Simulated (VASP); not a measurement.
# Si (R-3m) in VASP: single point with PBE

Aim: the single point of Si with PBE.

Everything below comes from runs of VASP 6.6.1. Logs are shortened: lines on timing, memory, paths and dates and some standing lists are left out, and cuts for length are marked.

## 1. The cell of the first run

The structure is trigonal, space group R-3m (No. 166). The conventional cell has a = 4.042 Å, b = 4.042 Å, c = 9.261 Å, α = 90.00°, β = 90.00°, γ = 120.00°. Si (site symmetry 3m) has 4 Si at 2.36 to 2.44 Å within 3.1 Å.

## 2. Single point, PBE (epitaxial 111 strain +5.0%)

INCAR reads:

```
SYSTEM = Si
PREC = Accurate ; ENCUT = 520
EDIFF = 1E-7 ; ISMEAR = 0
SIGMA = 0.01 ; LREAL = .FALSE.
LASPH = .TRUE. ; NELM = 100
ALGO = Normal ; ISIF = 2
LWAVE = .FALSE. ; LCHARG = .TRUE.
GGA = PE ; LELF = .TRUE.
LVHAR = .TRUE. ; NBANDS = 11
```

KPOINTS reads:

```
Automatic mesh
0
G
  4 4 4
  0 0 0
```

POSCAR reads:

```
Si
1.0
   -0.1232188892      2.7350059512      2.7350059512
    2.7350059512     -0.1232188892      2.7350059512
    2.7350059512      2.7350059512     -0.1232188892
Si
2
Direct
   -0.0024668583     -0.0024668583     -0.0024668583
    0.2524668583      0.2524668583      0.2524668583
```

Potentials or basis: VASP PAW PBE potentials, release 64 (Si).

Run with:

```
$ cat potpaw_PBE.64/Si/POTCAR > POTCAR
$ mpirun -np 1 vasp_std > vasp.out
```

OUTCAR:

```text
SYSTEM = Si
   PREC = Accurate
   ENCUT = 520
   EDIFF = 1E-7
   ISMEAR = 0
   LREAL = .FALSE.
   LASPH = .TRUE.
   NELM = 100
   ISIF = 2
   GGA = PE

 ion  position               nearest neighbor table
   1  0.998  0.998  0.998-   2 2.36   2 2.44   2 2.44   2 2.44
   2  0.252  0.252  0.252-   1 2.36   1 2.44   1 2.44   1 2.44

  LATTYP: Found a trigonal (rhomboedric) cell.
 ALAT       =     3.8698446998
 COS(alpha) =     0.4544862458

  Lattice vectors:

 A1 = (  -0.1232188892,   2.7350059512,   2.7350059512)
 A2 = (   2.7350059512,  -0.1232188892,   2.7350059512)
 A3 = (   2.7350059512,   2.7350059512,  -0.1232188892)

Analysis of symmetry for initial positions (statically):
=====================================================================
 Subroutine PRICEL returns:
 Original cell was already a primitive cell.

 Routine SETGRP: Setting up the symmetry group for a
 trigonal (rhombohedral) supercell.

 Subroutine GETGRP returns: Found 12 space group operations
 (whereof  6 operations were pure point group operations)
 out of a pool of 12 trial point group operations.

The static configuration has the point symmetry C_3v.
 The point group associated with its full space group is D_3d.

Analysis of symmetry for dynamics (positions and initial velocities):
=====================================================================
 Subroutine PRICEL returns:
 Original cell was already a primitive cell.

 Routine SETGRP: Setting up the symmetry group for a
 trigonal (rhombohedral) supercell.

 Subroutine GETGRP returns: Found 12 space group operations
 (whereof  6 operations were pure point group operations)
 out of a pool of 12 trial point group operations.

The dynamic configuration has the point symmetry C_3v.
 The point group associated with its full space group is D_3d.

 Subroutine INISYM returns: Found 12 space group operations
 (whereof  6 operations are pure point group operations),
 and found     1 'primitive' translations

----------------------------------------------------------------------------------------

                                     Primitive cell

  volume of cell :      43.6804

  direct lattice vectors                    reciprocal lattice vectors
    -0.123218889  2.735005951  2.735005951    -0.170902338  0.178965169  0.178965169
     2.735005951 -0.123218889  2.735005951     0.178965169 -0.170902338  0.178965169
     2.735005951  2.735005951 -0.123218889     0.178965169  0.178965169 -0.170902338

  length of vectors
     3.869844700  3.869844700  3.869844700     0.305392653  0.305392653  0.305392653

  position of ions in fractional coordinates (direct lattice)
     0.997533142  0.997533142  0.997533142
     0.252466858  0.252466858  0.252466858

  ion indices of the primitive-cell ions
   primitive index   ion index
                 1           1
                 2           2

----------------------------------------------------------------------------------------

 KPOINTS: Automatic mesh

Automatic generation of k-mesh.
 Grid dimensions read from file:
 generate k-points for:    4    4    4

 Generating k-lattice:

  Cartesian coordinates                     Fractional coordinates (reciprocal lattice)
    -0.042725585  0.044741292  0.044741292     0.250000000  0.000000000  0.000000000
     0.044741292 -0.042725585  0.044741292     0.000000000  0.250000000  0.000000000
     0.044741292  0.044741292 -0.042725585     0.000000000  0.000000000  0.250000000

  Length of vectors
     0.076348163  0.076348163  0.076348163

  Shift w.r.t. Gamma in fractional coordinates (k-lattice)
     0.000000000  0.000000000  0.000000000

 Subroutine IBZKPT returns following result:
 ===========================================

 Found     13 irreducible k-points:

 Following reciprocal coordinates:
            Coordinates               Weight
  0.000000  0.000000  0.000000      1.000000
  0.250000  0.000000  0.000000      6.000000
  0.500000  0.000000  0.000000      3.000000
  0.250000  0.250000  0.000000      6.000000
  0.500000  0.250000  0.000000     12.000000
 -0.250000  0.250000  0.000000      6.000000
  0.500000  0.500000  0.000000      3.000000
  0.250000  0.250000  0.250000      2.000000
  0.500000  0.250000  0.250000      6.000000
 -0.250000  0.250000  0.250000      6.000000
  0.500000  0.500000  0.250000      6.000000
 -0.250000  0.500000  0.250000      6.000000
  0.500000  0.500000  0.500000      1.000000
   k-points           NKPTS =     13   k-points in BZ     NKDIM =     13   number of bands    NBANDS=     11
   number of dos      NEDOS =    301   number of ions     NIONS =      2
   total plane-waves  NPLWV =  27000
   dimension x,y,z NGX =    30 NGY =   30 NGZ =   30
   dimension x,y,z NGXF=    60 NGYF=   60 NGZF=   60
   ions per type =               2
   NGX,Y,Z   is equivalent  to a cutoff of  12.89, 12.89, 12.89 a.u.
   NGXF,Y,Z  is equivalent  to a cutoff of  25.78, 25.78, 25.78 a.u.
 SYSTEM =  Si
   PREC   = accura    normal or accurate (medium, high low for compatibility)
   ISTART =      0    job   : 0-new  1-cont  2-samecut
   ICHARG =      2    charge: 1-file 2-atom 10-const
   ISPIN  =      1    spin polarized calculation?
   LNONCOLLINEAR =      F non collinear calculations
   LSORBIT =      F    spin-orbit coupling
   LASPH  =      T    aspherical Exc in radial PAW
   ENCUT  =  520.0 eV  38.22 Ry    6.18 a.u.   7.20  7.20  7.20*2*pi/ulx,y,z
   NELM   =    100;   NELMIN=  2; NELMDL= -5     # of ELM steps
   EDIFF  = 0.1E-06   stopping-criterion for ELM
   LREAL  =      F    real-space projection
   EDIFFG = 0.1E-05   stopping-criterion for IOM
   NSW    =      0    number of steps for IOM
   IBRION =     -1    ionic relax: 0-MD 1-quasi-New 2-CG
   NFREE  =      0    steps in history (QN), initial steepest desc. (CG)
   ISIF   =      2    stress and relaxation
   ISYM   =      2    0-nonsym 1-usesym 2-fastsym
   POTIM  = 0.5000    time-step for ionic-motion
   TEBEG  =    0.0;   TEEND  =   0.0 temperature during run
   PSTRESS=    0.0 pullay stress
   NELECT =       8.0000    total number of electrons
   NUPDOWN=      -1.0000    fix difference up-down
   EMIN   =  10.00;   EMAX   =-10.00  energy-range for DOS
   EFERMI =   0.00;   METHOD = LEGACY
   ISMEAR =     0;   SIGMA  =   0.01  broadening in eV -4-tet -1-fermi 0-gaus
   EFERMI_NEDOS =   21; number of points for ismear=-14 and -15
   IALGO  =     38    algorithm
   IMIX   =      4    mixing-type and parameters
     AMIX     =   0.40;   BMIX     =  1.00
     AMIX_MAG =   1.60;   BMIX_MAG =  1.00
  volume/ion in A,a.u.               =      21.84       147.38
  Fermi-wavevector in a.u.,A,eV,Ry     =   0.929700  1.756878 11.760085  0.864342
  Thomas-Fermi vector in A             =   2.056010
   LORBIT       =      0    0 simple, 1 ext, 2 COOP (PROOUT), +10 PAW based schemes
   GGA     = PE    functional components
   LHFCALC =     F    Hartree Fock is set to
   AEXX    =    0.0000 exact exchange contribution
   IVDW    =     0    specifies the selected vdW correction
   LEPSILON=     F    determine dielectric tensor
   LRPA    =     F    only Hartree local field effects (RPA)
 non-spin polarized calculation
 Gauss-broadening in eV      SIGMA  =   0.01
  energy-cutoff  :      520.00
  volume of cell :       43.68
 maximum number of plane-waves:      1193
 NGX is ok and might be reduce to    30
   NGX = 15   NGY = 15   NGZ = 15

 number of electron       8.0000000 magnetization

 Free energy of the ion-electron system (eV)
  ---------------------------------------------------
  ext. energy  EPLUGINS =         0.00000000
  ---------------------------------------------------
  free energy    TOTEN  =       -10.57144594 eV

  energy without entropy =      -10.57144594  energy(sigma->0) =      -10.57144594

 E-fermi :   5.3481     XC(G=0):  -9.0491

 val. band max:        5.2941159823   @ k =   0.0000   0.0000   0.0000
 cond. band min:       5.5803390538   @ k =   0.5000   0.5000   0.0000
 fundamental gap:      0.2862230715
 Fermi energy:         5.3481354915

 k-point     1 :       0.0000    0.0000    0.0000
  band No.  band energies     occupation
      1      -6.3674      2.00000
      2       4.8932      2.00000
      3       4.8932      2.00000
      4       5.2941      2.00000
      5       6.9296      0.00000
      6       7.3087      0.00000
      7       7.3087      0.00000
      8       8.5418      0.00000
      9      12.7051      0.00000
     10      12.7051      0.00000
     11      12.7104      0.00000

 k-point     2 :       0.2500    0.0000    0.0000
  band No.  band energies     occupation
      1      -5.6546      2.00000
      2       1.1252      2.00000
      3       4.2910      2.00000
      4       4.5314      2.00000
      5       6.8885      0.00000
      6       8.2342      0.00000
      7       8.7319      0.00000
      8      11.1140      0.00000
      9      11.9547      0.00000
     10      12.6315      0.00000
     11      13.8489      0.00000

 k-point     3 :       0.5000    0.0000    0.0000
  band No.  band energies     occupation
      1      -4.3479      2.00000
      2      -1.5855      2.00000
      3       3.9387      2.00000
      4       4.1104      2.00000
      5       6.4413      0.00000
      6       8.2687      0.00000
      7       8.7150      0.00000
      8      12.7435      0.00000
      9      14.8299      0.00000
     10      15.0215      0.00000
     11      15.1120      0.00000

 k-point     4 :       0.2500    0.2500    0.0000
  band No.  band energies     occupation
      1      -5.3620      2.00000
      2       1.4812      2.00000
      3       3.0671      2.00000
      4       3.5238      2.00000
      5       6.2145      0.00000
      6       8.1415      0.00000
      7      10.4187      0.00000
      8      10.4257      0.00000
      9      12.4261      0.00000
     10      13.8316      0.00000
     11      15.9594      0.00000

 k-point     5 :       0.5000    0.2500    0.0000
  band No.  band energies     occupation
      1      -3.9195      2.00000
      2      -1.1862      2.00000
      3       1.7645      2.00000
      4       3.2239      2.00000
      5       6.8561      0.00000
      6       8.9007      0.00000
      7      10.2563      0.00000
      8      11.0082      0.00000
      9      14.4567      0.00000
     10      15.7045      0.00000
     11      16.0773      0.00000

 k-point     6 :      -0.2500    0.2500    0.0000
  band No.  band energies     occupation
      1      -4.5825      2.00000
      2      -0.2918      2.00000
      3       1.5610      2.00000
      4       3.9665      2.00000
      5       7.5993      0.00000
      6       9.5342      0.00000
      7      10.0359      0.00000
      8      11.2795      0.00000
      9      11.8101      0.00000
     10      13.5183      0.00000
     11      16.5645      0.00000

 k-point     7 :       0.5000    0.5000    0.0000
  band No.  band energies     occupation
      1      -2.6258      2.00000
      2      -2.4134      2.00000
      3       2.1461      2.00000
      4       2.6620      2.00000
      5       5.5803      0.00000
      6       6.1876      0.00000
      7      14.0212      0.00000
      8      14.3910      0.00000
      9      15.5143      0.00000
     10      15.6296      0.00000
     11      17.1157      0.00000

 k-point     8 :       0.2500    0.2500    0.2500
  band No.  band energies     occupation
      1      -5.5396      2.00000
      2       1.5968      2.00000
      3       4.0519      2.00000
      4       4.0519      2.00000
      5       6.1905      0.00000
      6       8.3380      0.00000
      7       8.3380      0.00000
      8      11.4373      0.00000
      9      12.0305      0.00000
     10      12.0305      0.00000
     11      13.5461      0.00000

 k-point     9 :       0.5000    0.2500    0.2500
  band No.  band energies     occupation
      1      -4.3764      2.00000
      2      -0.3332      2.00000
      3       1.6540      2.00000
      4       3.6432      2.00000
      5       7.1437      0.00000
      6       9.4671      0.00000
      7       9.6298      0.00000
      8      10.6408      0.00000
      9      11.2902      0.00000
     10      14.7895      0.00000
     11      17.1313      0.00000

 k-point    10 :      -0.2500    0.2500    0.2500
  band No.  band energies     occupation
      1      -3.9625      2.00000
      2      -1.0029      2.00000
      3       1.8083      2.00000
      4       2.8358      2.00000
      5       6.4372      0.00000
      6      10.0672      0.00000
      7      10.8501      0.00000
      8      10.9364      0.00000
      9      14.0464      0.00000
     10      14.5989      0.00000
     11      16.2860      0.00000

 k-point    11 :       0.5000    0.5000    0.2500
  band No.  band energies     occupation
      1      -3.6432      2.00000
      2      -1.1627      2.00000
      3       1.7522      2.00000
      4       2.7214      2.00000
      5       6.2809      0.00000
      6       9.6522      0.00000
      7       9.7576      0.00000
      8      10.4245      0.00000
      9      14.7926      0.00000
     10      15.7536      0.00000
     11      17.0068      0.00000

 k-point    12 :      -0.2500    0.5000    0.2500
  band No.  band energies     occupation
      1      -2.5730      2.00000
      2      -2.2029      2.00000
      3       1.4761      2.00000
      4       1.5739      2.00000
      5       8.9122      0.00000
      6       9.0738      0.00000
      7       9.8370      0.00000
      8      10.2095      0.00000
      9      14.8171      0.00000
     10      15.0027      0.00000
     11      17.3682      0.00000

 k-point    13 :       0.5000    0.5000    0.5000
  band No.  band energies     occupation
      1      -3.8960      2.00000
      2      -1.5091      2.00000
      3       3.5877      2.00000
      4       3.5877      2.00000
      5       5.6163      0.00000
      6       8.1106      0.00000
      7       8.1106      0.00000
      8      12.1492      0.00000
      9      15.6495      0.00000
     10      15.6495      0.00000
     11      15.9335      0.00000

------------------------ aborting loop because EDIFF is reached ----------------------------------------

  FORCE on cell =-STRESS in cart. coord.  units (eV):
  Direction    XX          YY          ZZ          XY          YZ          ZX
  --------------------------------------------------------------------------------------
  -------------------------------------------------------------------------------------
  Total       -1.2520172     -1.2520172     -1.2520172      0.8178193      0.8178193      0.8178193
  in kB      -45.9234718    -45.9234718    -45.9234718     29.9972754     29.9972754     29.9972754
  external PRESSURE =     -45.9234718 kB  Pullay stress =       0.0000000 kB

 VOLUME and BASIS-vectors are now :
 -----------------------------------------------------------------------------
  energy-cutoff  :      520.00
  volume of cell :       43.68
      direct lattice vectors                 reciprocal lattice vectors
    -0.123218889  2.735005951  2.735005951    -0.170902338  0.178965169  0.178965169
     2.735005951 -0.123218889  2.735005951     0.178965169 -0.170902338  0.178965169
     2.735005951  2.735005951 -0.123218889     0.178965169  0.178965169 -0.170902338

 POSITION                                       TOTAL-FORCE (eV/Angst)
 -----------------------------------------------------------------------------------
      5.33360      5.33360      5.33360        -0.001545     -0.001545     -0.001545
      1.34989      1.34989      1.34989         0.001545      0.001545      0.001545
 -----------------------------------------------------------------------------------
    total drift:                                0.000000     -0.000000     -0.000000

  FREE ENERGIE OF THE ION-ELECTRON SYSTEM (eV)
  ---------------------------------------------------
  free  energy   TOTEN  =       -10.5714459389 eV

  energy  without entropy=      -10.5714459389  energy(sigma->0) =      -10.57144594
```

It took 6.2 s on 1 thread of Intel Xeon Platinum 8375C at 2.90GHz (Ice Lake), shared host; peak memory 0.15 GiB.

What came out:

```
Free energy            : -10.5714 eV
Pressure               : -4.6 GPa
Band gap on the k mesh : 0.29 eV, indirect (least direct gap 1.64 eV)
```

Forces in eV/Å, atoms in the order of the input:
```
Si  -0.002 -0.002 -0.002
Si   0.002  0.002  0.002
```

Caveat: the k points lie up to 0.48 Å⁻¹ apart; the cell differs from its parent crystal (epitaxial 111 strain +5.0%). A k mesh can miss the band edges.
